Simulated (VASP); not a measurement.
# GaMoS2N (an interface model) in VASP: relaxation of the atoms with PBEsol+D4

Aim: the relaxation of the atoms of GaMoS2N (an interface model) with PBEsol+D4.

Program: VASP 6.6.1. These are calculated values, not measurements. Logs are shortened: lines on timing, memory, paths and dates and some standing lists are left out, and cuts for length are marked.

### 1 The cell of the first run

The cell holds layers of an interface, 5 atoms: a = 3.151 Å, b = 3.151 Å, c = 21.320 Å, α = 90.00°, β = 90.00°, γ = 120.00°.

### 2 Relaxation of the atoms, PBEsol+D4

File INCAR:

```
ALGO     = Normal         # electronic algorithm
DIPOL    = 0.5 0.5 0.514
EDIFF    = 1E-7           # SCF threshold, eV
EDIFFG   = -0.006         # ionic threshold
ENCUT    = 520            # plane-wave cutoff, eV
GGA      = PS             # functional
GGA_COMPAT= F            
IBRION   = 2              # ionic algorithm
IDIPOL   = 3            
ISIF     = 2              # what is computed and relaxed
ISMEAR   = 0              # smearing method
IVDW     = 13             # dispersion correction
LASPH    = T              # aspherical terms in the spheres
LCHARG   = F              # write CHGCAR
LDIPOL   = T            
LREAL    = F              # projectors in reciprocal space
LWAVE    = F              # write WAVECAR
NELM     = 120            # most SCF steps
NELMDL   = -8           
NELMIN   = 4            
NSW      = 90             # ionic steps
PREC     = Accurate       # precision mode
SIGMA    = 0.04           # smearing width, eV
```

File KPOINTS:

```
k-points
0
Gamma
  12 12 1
```

File POSCAR:

```
GaMoS2N
1.0
    3.1513997585      0.0000000000      0.0000000000
   -1.5756998793      2.7291922185      0.0000000000
    0.0000000000      0.0000000000     21.3200000000
S Mo Ga N
2 1 1 1
Selective dynamics
Direct
    0.6666670000      0.3333330000      0.3517823640  F F T
    0.6666670000      0.3333330000      0.4981238274  T T T
    0.3333330000      0.6666670000      0.4249530957  T T T
    0.3333330000      0.6666670000      0.6482176360  F F T
    0.6666670000      0.3333330000      0.6482176360  T T T
```

Potentials or basis: VASP PAW PBE potentials, release 64 (S, Mo_sv, Ga_d, N).

Launch:

```bash
cat potpaw_PBE.64/S/POTCAR potpaw_PBE.64/Mo_sv/POTCAR potpaw_PBE.64/Ga_d/POTCAR potpaw_PBE.64/N/POTCAR > POTCAR
mpirun -np 1 vasp_std > vasp.out
```

OUTCAR:

```text
EDIFF = 1E-7
   EDIFFG = -0.006
   ENCUT = 520
   GGA = PS
   IBRION = 2
   ISIF = 2
   ISMEAR = 0
   IVDW = 13
   LASPH = T
   LREAL = F
   NELM = 120
   NELMDL = -8
   NELMIN = 4
   NSW = 90
   PREC = Accurate

 ion  position               nearest neighbor table
   1  0.667  0.333  0.352-   3 2.40   3 2.40   3 2.40
   2  0.667  0.333  0.498-   3 2.40   3 2.40   3 2.40
   3  0.333  0.667  0.425-   1 2.40   2 2.40   1 2.40   2 2.40   1 2.40   2 2.40
   4  0.333  0.667  0.648-   5 1.82   5 1.82   5 1.82
   5  0.667  0.333  0.648-   4 1.82   4 1.82   4 1.82

  LATTYP: Found a hexagonal cell.
 ALAT       =     3.1513997585
 C/A-ratio  =     6.7652477102

  Lattice vectors:

 A1 = (   3.1513997585,   0.0000000000,   0.0000000000)
 A2 = (  -1.5756998793,   2.7291922185,   0.0000000000)
 A3 = (   0.0000000000,   0.0000000000,  21.3200000000)

Analysis of symmetry for initial positions (statically):
=====================================================================
 Subroutine PRICEL returns:
 Original cell was already a primitive cell.

 Routine SETGRP: Setting up the symmetry group for a
 hexagonal supercell.

 Subroutine GETGRP returns: Found  6 space group operations
 (whereof  6 operations were pure point group operations)
 out of a pool of 24 trial point group operations.

The static configuration has the point symmetry C_3v.

Analysis of symmetry for dynamics (positions and initial velocities):
=====================================================================
 Subroutine PRICEL returns:
 Original cell was already a primitive cell.

 Routine SETGRP: Setting up the symmetry group for a
 hexagonal supercell.

 Subroutine GETGRP returns: Found  6 space group operations
 (whereof  6 operations were pure point group operations)
 out of a pool of 24 trial point group operations.

The dynamic configuration has the point symmetry C_3v.

Analysis of constrained symmetry for selective dynamics:
=====================================================================
 Subroutine PRICEL returns:
 Original cell was already a primitive cell.

 Routine SETGRP: Setting up the symmetry group for a
 hexagonal supercell.

 Subroutine GETGRP returns: Found  6 space group operations
 (whereof  6 operations were pure point group operations)
 out of a pool of 24 trial point group operations.

The constrained configuration has the point symmetry C_3v.

 Subroutine INISYM returns: Found  6 space group operations
 (whereof  6 operations are pure point group operations),
 and found     1 'primitive' translations

----------------------------------------------------------------------------------------

                                     Primitive cell

  volume of cell :     183.3685

  direct lattice vectors                    reciprocal lattice vectors
     3.151399759  0.000000000  0.000000000     0.317319311  0.183204392  0.000000000
    -1.575699879  2.729192219  0.000000000     0.000000000  0.366408783  0.000000000
     0.000000000  0.000000000 21.320000000     0.000000000  0.000000000  0.046904315

  length of vectors
     3.151399759  3.151399733 21.320000000     0.366408780  0.366408783  0.046904315

  position of ions in fractional coordinates (direct lattice)
     0.666667000  0.333333000  0.351782364
     0.666667000  0.333333000  0.498123827
     0.333333000  0.666667000  0.424953096
     0.333333000  0.666667000  0.648217636
     0.666667000  0.333333000  0.648217636

  ion indices of the primitive-cell ions
   primitive index   ion index
                 1           1
                 2           2
                 3           3
                 4           4
                 5           5

----------------------------------------------------------------------------------------

 KPOINTS: k-points

Automatic generation of k-mesh.
 Grid dimensions read from file:
 generate k-points for:   12   12    1

 Generating k-lattice:

  Cartesian coordinates                     Fractional coordinates (reciprocal lattice)
     0.026443276  0.015267033  0.000000000     0.083333333  0.000000000  0.000000000
     0.000000000  0.030534065  0.000000000     0.000000000  0.083333333  0.000000000
     0.000000000  0.000000000  0.046904315     0.000000000  0.000000000  1.000000000

  Length of vectors
     0.030534065  0.030534065  0.046904315

  Shift w.r.t. Gamma in fractional coordinates (k-lattice)
     0.000000000  0.000000000  0.000000000

 Subroutine IBZKPT returns following result:
 ===========================================

 Found     19 irreducible k-points:

 Following reciprocal coordinates:
            Coordinates               Weight
  0.000000  0.000000  0.000000      1.000000
  0.083333 -0.000000  0.000000      6.000000
  0.166667 -0.000000  0.000000      6.000000
  0.250000  0.000000  0.000000      6.000000
  0.333333 -0.000000  0.000000      6.000000
  0.416667 -0.000000  0.000000      6.000000
[... 11 lines left out ...]
  0.333333  0.250000  0.000000     12.000000
  0.333333  0.333333  0.000000      2.000000
   k-points           NKPTS =     19   k-points in BZ     NKDIM =     19   number of bands    NBANDS=     26
   number of dos      NEDOS =    301   number of ions     NIONS =      5
   total plane-waves  NPLWV =  92160
   dimension x,y,z NGX =    24 NGY =   24 NGZ =  160
   dimension x,y,z NGXF=    48 NGYF=   48 NGZF=  320
   ions per type =               2   1   1   1
   NGX,Y,Z   is equivalent  to a cutoff of  12.66, 12.66, 12.48 a.u.
   NGXF,Y,Z  is equivalent  to a cutoff of  25.32, 25.32, 24.95 a.u.
 SYSTEM =  unknown system
   PREC   = accura    normal or accurate (medium, high low for compatibility)
   ISTART =      0    job   : 0-new  1-cont  2-samecut
   ICHARG =      2    charge: 1-file 2-atom 10-const
   ISPIN  =      1    spin polarized calculation?
   LNONCOLLINEAR =      F non collinear calculations
   LSORBIT =      F    spin-orbit coupling
   LASPH  =      T    aspherical Exc in radial PAW
   ENCUT  =  520.0 eV  38.22 Ry    6.18 a.u.   5.86  5.86 39.64*2*pi/ulx,y,z
   NELM   =    120;   NELMIN=  4; NELMDL= -8     # of ELM steps
   EDIFF  = 0.1E-06   stopping-criterion for ELM
   LREAL  =      F    real-space projection
   EDIFFG = -.6E-02   stopping-criterion for IOM
   NSW    =     90    number of steps for IOM
   IBRION =      2    ionic relax: 0-MD 1-quasi-New 2-CG
   NFREE  =      1    steps in history (QN), initial steepest desc. (CG)
   ISIF   =      2    stress and relaxation
   ISYM   =      2    0-nonsym 1-usesym 2-fastsym
   POTIM  = 0.5000    time-step for ionic-motion
   TEBEG  =    0.0;   TEEND  =   0.0 temperature during run
   PSTRESS=    0.0 pullay stress
   NELECT =      44.0000    total number of electrons
   NUPDOWN=      -1.0000    fix difference up-down
   EMIN   =  10.00;   EMAX   =-10.00  energy-range for DOS
   EFERMI =   0.00;   METHOD = LEGACY
   ISMEAR =     0;   SIGMA  =   0.04  broadening in eV -4-tet -1-fermi 0-gaus
   EFERMI_NEDOS =   21; number of points for ismear=-14 and -15
   IALGO  =     38    algorithm
   IMIX   =      4    mixing-type and parameters
     AMIX     =   0.40;   BMIX     =  1.00
     AMIX_MAG =   1.60;   BMIX_MAG =  1.00
  volume/ion in A,a.u.               =      36.67       247.49
  Fermi-wavevector in a.u.,A,eV,Ry     =   1.017304  1.922426 14.080772  1.034908
  Thomas-Fermi vector in A             =   2.150697
   LORBIT       =      0    0 simple, 1 ext, 2 COOP (PROOUT), +10 PAW based schemes
   GGA     = PS    functional components
   LHFCALC =     F    Hartree Fock is set to
   AEXX    =    0.0000 exact exchange contribution
   IVDW    =    13    specifies the selected vdW correction
   LEPSILON=     F    determine dielectric tensor
   LRPA    =     F    only Hartree local field effects (RPA)
 conjugate gradient relaxation of ions
 non-spin polarized calculation
 Gauss-broadening in eV      SIGMA  =   0.04
  energy-cutoff  :      520.00
  volume of cell :      183.37
 maximum number of plane-waves:      4974
 NGX is ok and might be reduce to    24
   NGX = 11   NGY = 11   NGZ = 79

 dipolmoment           0.000000      0.000000      0.002390 electrons x Angstroem

--------------------------------------- Ionic step        1  -------------------------------------------

 number of electron      44.0000014 magnetization

 Free energy of the ion-electron system (eV)
  ---------------------------------------------------
  ext. energy  EPLUGINS =         0.00000000
  ---------------------------------------------------
  free energy    TOTEN  =       -35.63874608 eV

  energy without entropy =      -35.63874608  energy(sigma->0) =      -35.63874608

------------------------ aborting loop because EDIFF is reached ----------------------------------------

  DFT-D4 for vdW energy calculation

  Edisp (eV):   -0.87908
[... 114 lines left out ...]
  FREE ENERGIE OF THE ION-ELECTRON SYSTEM (eV)
  ---------------------------------------------------
  free  energy   TOTEN  =       -36.5217627020 eV

  energy  without entropy=      -36.5217627020  energy(sigma->0) =      -36.52176270

 vacuum level on the upper side and lower side of the slab       (xc-potential included)        -0.237        -0.053

[... ionic steps 4 to 21 ...]

--------------------------------------- Ionic step       22  -------------------------------------------

 number of electron      44.0000007 magnetization

------------------------ aborting loop because EDIFF is reached ----------------------------------------
[... 81 lines left out ...]
--------------------------------------- Ionic step       24  -------------------------------------------

 number of electron      44.0000007 magnetization

 dipolmoment           0.000000      0.000000     -0.009718 electrons x Angstroem

 Free energy of the ion-electron system (eV)
  ---------------------------------------------------
  ext. energy  EPLUGINS =         0.00000000
  ---------------------------------------------------
  free energy    TOTEN  =       -35.67004881 eV

  energy without entropy =      -35.67004881  energy(sigma->0) =      -35.67004881

 E-fermi :  -0.3316     XC(G=0):  -5.2846

 val. band max:       -0.5800513045   @ k =   0.3333   0.3333   0.0000
 cond. band min:       0.8771949332   @ k =   0.3333   0.3333   0.0000
 fundamental gap:      1.4572462377
 Fermi energy:        -0.3315625264

 k-point     1 :       0.0000    0.0000    0.0000
  band No.  band energies     occupation
      1     -61.5799      2.00000
      2     -35.7894      2.00000
      3     -35.5350      2.00000
      4     -35.5350      2.00000
      5     -16.0964      2.00000
      6     -15.0923      2.00000
[... 540 lines left out ...]
     25       2.8423      0.00000
     26       4.2844      0.00000

------------------------ aborting loop because EDIFF is reached ----------------------------------------

 vacuum level on the upper side and lower side of the slab       (xc-potential included)        -0.115         0.085

  DFT-D4 for vdW energy calculation

  Edisp (eV):   -0.86247

  FORCE on cell =-STRESS in cart. coord.  units (eV):
  Direction    XX          YY          ZZ          XY          YZ          ZX
  --------------------------------------------------------------------------------------
  -------------------------------------------------------------------------------------
  Total      -0.05190    -0.05190    -0.01305     0.00000     0.00000    -0.00000
  in kB      -0.45351    -0.45351    -0.11405     0.00000     0.00000    -0.00000
  external pressure =       -0.34 kB  Pullay stress =        0.00 kB
[... 20 lines left out ...]
  FREE ENERGIE OF THE ION-ELECTRON SYSTEM (eV)
  ---------------------------------------------------
  free  energy   TOTEN  =       -36.5325181362 eV

  energy  without entropy=      -36.5325181362  energy(sigma->0) =      -36.53251814

 reached required accuracy - stopping structural energy minimisation

 vacuum level on the upper side and lower side of the slab         4.862         5.068
```

Wall time 43 min (1 thread of Intel Xeon 8259CL, shared host); peak memory 0.38 GiB.

What came out:

```
Free energy                : -36.5325 eV
Energy gained by relaxing  : 2.9 meV/atom
Ionic steps                : 24
Band gap on the k mesh     : 1.46 eV
Dispersion energy per atom : -0.172 eV
```

The path:
```csv
step,energy change (eV),largest force on free atoms (eV/Å),pressure (GPa)
1,0.0000,0.2503,-0.12
2,-0.0037,0.1301,0.16
3,-0.0039,0.1120,0.27
4,-0.0051,0.0939,0.23
5,-0.0066,0.1130,0.12
6,-0.0074,0.1187,0.08
7,-0.0074,0.1688,0.07
8,-0.0080,0.1604,0.06
9,-0.0095,0.1355,0.03
10,-0.0119,0.0866,-0.03
11,-0.0139,0.1016,-0.13
12,-0.0145,0.0331,0.00
13,-0.0145,0.0331,0.01
14,-0.0146,0.0374,0.01
15,-0.0146,0.0479,0.01
16,-0.0146,0.0320,0.00
17,-0.0147,0.0141,-0.02
18,-0.0147,0.0137,-0.02
19,-0.0147,0.0115,-0.02
20,-0.0147,0.0104,-0.03
21,-0.0147,0.0101,-0.03
22,-0.0147,0.0200,-0.04
23,-0.0147,0.0130,-0.04
24,-0.0147,0.0058,-0.03
```

Final structure:
```xyz
5
Lattice="3.1514 0.0000 0.0000 -1.5757 2.7292 0.0000 0.0000 0.0000 21.3200" Properties=species:S:1:pos:R:3 pbc="T T T"
S     1.5757    0.9097    7.4333
S     1.5757    0.9097   10.5375
Mo    0.0000    1.8195    8.9852
Ga    0.0000    1.8195   13.9198
N     1.5757    0.9097   13.9442
```

Levels at points of the mesh, in eV from the valence-band top:
| k point | band 19 | band 20 | band 21 | band 22 | band 23 | band 24 | band 25 | band 26 |
| --- | --- | --- | --- | --- | --- | --- | --- | --- |
| (0.00, 0.00, 0.00) | -1.80 | -0.27 | -0.20 | -0.20 | 2.57 | 2.57 | 2.79 | 2.85 |
| (0.50, 0.00, 0.00) | -2.16 | -1.23 | -1.02 | -0.29 | 2.07 | 2.56 | 3.52 | 4.17 |

Caveat: the PAW data sets were made with another functional, which shifts forces and pressure a little.
